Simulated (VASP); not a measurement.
# MgSnO2 (R-3m) in VASP: further runs, part 2 of 2

VASP 6.6.1. Earlier steps stand in the parts before.

## 4. Relaxation of cell and atoms, PBE

This run uses another cell than the first one, of 16.16 Å³/atom, 1.146 times its volume.

The input, INCAR:

```
PREC     = Normal         # precision mode
ENCUT    = 520            # plane-wave cutoff, eV
EDIFF    = 1E-4           # SCF threshold, eV
ISMEAR   = 0              # smearing method
SIGMA    = 0.15           # smearing width, eV
LREAL    = False          # projectors in reciprocal space
LASPH    = True           # aspherical terms in the spheres
NELM     = 60             # most SCF steps
ALGO     = Fast           # electronic algorithm
ISIF     = 3              # what is computed and relaxed
LWAVE    = False          # write WAVECAR
LCHARG   = False          # write CHGCAR
GGA      = PE             # functional
IBRION   = 2              # ionic algorithm
NSW      = 24             # ionic steps
EDIFFG   = -0.08          # ionic threshold
```

The input, KPOINTS:

```
regular mesh
0
Gamma
  6 6 6
```

The input, POSCAR:

```
MgSnO2
1.0
   -1.6713459600      1.6713459600      5.7839671600
    1.6713459600     -1.6713459600      5.7839671600
    1.6713459600      1.6713459600     -5.7839671600
Mg Sn O
1 1 2
Direct
    0.2500000000      0.7500000000      0.5000000000
    0.0000000000      0.0000000000      0.0000000000
    0.3390400100      0.3390400100      0.0000000000
    0.6609599900      0.6609599900      0.0000000000
```

Potentials or basis: VASP PAW PBE potentials, release 64 (Mg, Sn_d, O).

The run is started by

```sh
$ cat potpaw_PBE.64/Mg/POTCAR potpaw_PBE.64/Sn_d/POTCAR potpaw_PBE.64/O/POTCAR > POTCAR
$ mpirun -np 1 vasp_std > vasp.out
```

OUTCAR:

```text
PREC = Normal
   ENCUT = 520
   EDIFF = 1E-4
   ISMEAR = 0
   LREAL = False
   LASPH = True
   NELM = 60
   ISIF = 3
   GGA = PE
   IBRION = 2
   NSW = 24
   EDIFFG = -0.08

 ion  position               nearest neighbor table
   1  0.250  0.750  0.500-   3 1.96   4 1.96   3 1.96   4 1.96   2 3.34   2 3.34   2 3.34   2 3.34

   2  0.000  0.000  0.000-   1 3.34   1 3.34   1 3.34   1 3.34
   3  0.339  0.339  0.000-   1 1.96   1 1.96
   4  0.661  0.661  0.000-   1 1.96   1 1.96

  LATTYP: Found a body centered tetragonal cell.
 ALAT       =     3.3426919200
 C/A-ratio  =     3.4606642182

  Lattice vectors:

 A1 = (  -1.6713459600,   1.6713459600,   5.7839671600)
 A2 = (   1.6713459600,  -1.6713459600,   5.7839671600)
 A3 = (   1.6713459600,   1.6713459600,  -5.7839671600)

Analysis of symmetry for initial positions (statically):
=====================================================================
 Subroutine PRICEL returns:
 Original cell was already a primitive cell.

[... 184 lines left out ...]

 k-point     1 :       0.0000    0.0000    0.0000
  band No.  band energies     occupation
      1     -18.2754      2.00000
      2     -18.1844      2.00000
      3     -18.0939      2.00000
      4     -18.0939      2.00000
      5     -18.0825      2.00000
      6     -13.0072      2.00000
[... 798 lines left out ...]
--------------------------------------- Ionic step        9  -------------------------------------------

 number of electron      28.0000016 magnetization

 Free energy of the ion-electron system (eV)
  ---------------------------------------------------
  ext. energy  EPLUGINS =         0.00000000
  ---------------------------------------------------
  free energy    TOTEN  =       -21.16174959 eV

  energy without entropy =      -21.16174410  energy(sigma->0) =      -21.16174685

 E-fermi :   5.4437     XC(G=0): -10.5089

 val. band max:        5.0639536806   @ k =  -0.1667   0.1667   0.1667
 cond. band min:       5.7799717291   @ k =   0.5000   0.5000   0.5000
 fundamental gap:      0.7160180486
 Fermi energy:         5.4436725699

 k-point     1 :       0.0000    0.0000    0.0000
  band No.  band energies     occupation
      1     -16.0726      2.00000
      2     -15.9458      2.00000
      3     -15.7921      2.00000
      4     -15.7921      2.00000
      5     -15.7464      2.00000
      6     -12.2204      2.00000
[... 526 lines left out ...]
  FREE ENERGIE OF THE ION-ELECTRON SYSTEM (eV)
  ---------------------------------------------------
  free  energy   TOTEN  =       -21.1617495924 eV

  energy  without entropy=      -21.1617440985  energy(sigma->0) =      -21.16174685

 reached required accuracy - stopping structural energy minimisation
```

OSZICAR:

```text
N       E                     dE             d eps       ncg     rms          rms(c)
DAV:   1     0.249700672730E+03    0.24970E+03   -0.14079E+04  1096   0.190E+03
DAV:   2     0.112627003307E+01   -0.24857E+03   -0.24126E+03  1342   0.458E+02
DAV:   3    -0.254694025023E+02   -0.26596E+02   -0.26114E+02  1192   0.141E+02
[... 74 lines left out ...]
DAV:   1    -0.211691717786E+02   -0.99703E-02   -0.38700E-01  1176   0.612E+00    0.535E-01
RMM:   2    -0.211639988581E+02    0.51729E-02   -0.78307E-03  1219   0.852E-01    0.293E-01
RMM:   3    -0.211619661725E+02    0.20327E-02   -0.18322E-03  1261   0.445E-01    0.105E-01
RMM:   4    -0.211617395442E+02    0.22663E-03   -0.83084E-04  1179   0.255E-01    0.211E-02
RMM:   5    -0.211617495924E+02   -0.10048E-04   -0.21518E-04   731   0.170E-01
   9 F= -.21161750E+02 E0= -.21161747E+02  d E =-.256607E-02
```

It took 3.1 min on 1 thread of AMD EPYC 9R45 (Zen 5), shared host; peak memory 0.21 GiB.

What came out:

```
Free energy                            : -21.1617 eV
Relaxed volume                         : 13.89 Å³/atom
Relaxed cell                           : a = 5.996 Å, b = 5.996 Å, c = 5.996 Å, α = 149.45°, β = 149.45°, γ = 43.76°
Space group after relaxing (to 0.05 Å) : I-4m2 (No. 119)
Energy gained by relaxing              : 204.8 meV/atom
Ionic steps                            : 9
Pressure after relaxing                : -0.3 GPa
Largest force after relaxing           : 0.015 eV/Å
Band gap on the k mesh                 : 0.72 eV, indirect (least direct gap 1.09 eV)
```

Forces on the atoms (eV/Å):
```
Mg   0.000  0.000  0.000
Sn   0.000  0.000  0.000
O    0.000  0.000  0.015
O    0.000  0.000 -0.015
```

The path:
```
step  energy change (eV)  largest force (eV/Å)  pressure (GPa)  volume (Å³)
   1              0.0000                1.9140           -6.94        64.63
   2             -0.5067                1.6706           -1.42        58.30
   3             -0.6577                1.1032            7.89        52.60
   4             -0.7541                0.7725            2.59        54.14
   5             -0.7860                0.1878            3.73        53.62
   6             -0.8152                0.0249           -1.01        56.19
   7             -0.8168                0.0083           -0.45        55.73
   8             -0.8168                0.0117           -0.37        55.68
   9             -0.8194                0.0153           -0.27        55.55
```

Final structure:
```xyz
4
Lattice="-1.5799 1.5799 5.5641 1.5799 -1.5799 5.5641 1.5799 1.5799 -5.5641" Properties=species:S:1:pos:R:3 pbc="T T T"
Mg    1.5799    0.0000    2.7821
Sn    0.0000    0.0000    0.0000
O     0.0000    0.0000    4.0252
O     0.0000    0.0000    7.1031
```

Levels at points of the mesh, in eV from the valence-band top:
| k point | band 10 | band 11 | band 12 | band 13 | band 14 | band 15 | band 16 | band 17 | band 18 |
| --- | --- | --- | --- | --- | --- | --- | --- | --- | --- |
| (0.00, 0.00, 0.00) | -2.06 | -1.97 | -1.97 | -1.23 | -1.23 | 2.02 | 6.09 | 8.03 | 8.03 |
| (0.50, 0.00, 0.00) | -3.68 | -1.98 | -1.65 | -0.86 | -0.24 | 1.86 | 4.99 | 7.05 | 8.41 |
| (0.50, 0.50, 0.00) | -3.10 | -3.09 | -2.40 | -2.38 | -1.70 | 2.32 | 2.48 | 2.74 | 7.88 |
| (0.50, 0.50, 0.50) | -2.07 | -2.07 | -1.10 | -1.10 | -0.37 | 0.72 | 6.56 | 7.99 | 7.99 |

Caveat: the k mesh is coarse (spacing up to 0.44 Å⁻¹), so the values aren't converged; spin-orbit coupling is left out, which moves the levels of the heavy elements; the relaxation stopped at a loose force limit of 0.08 eV/Å, so its end isn't a converged minimum.

## 5. Overview

```csv
k mesh,mesh quality,gap on the mesh (eV),pressure (GPa),relaxed volume (Å³/atom),largest force (eV/Å)
6 × 6 × 6,not flagged,0.08,0.4,12.86,0.07
6 × 6 × 3,not flagged,0.31,-0.3,12.75,0.05
6 × 6 × 6,coarse,0.72,-0.3,13.89,0.02
```

Alike in all rows: task relaxation of cell and atoms; level PBE; potentials or basis VASP PAW PBE potentials, release 64 (Mg, Sn_d, O); no spin polarisation; cell relaxed; cutoff (eV) 520; smearing gaussian 0.15 eV.

Caveats: some runs use coarse meshes; spin-orbit coupling is left out, which moves the levels of the heavy elements; the relaxation stopped at a loose force limit of 0.08 eV/Å, so its end isn't a converged minimum; an odd mesh through Γ misses points on the zone boundary, where band edges often lie (some runs).

Absolute energies hang on the potentials; compare differences alone.
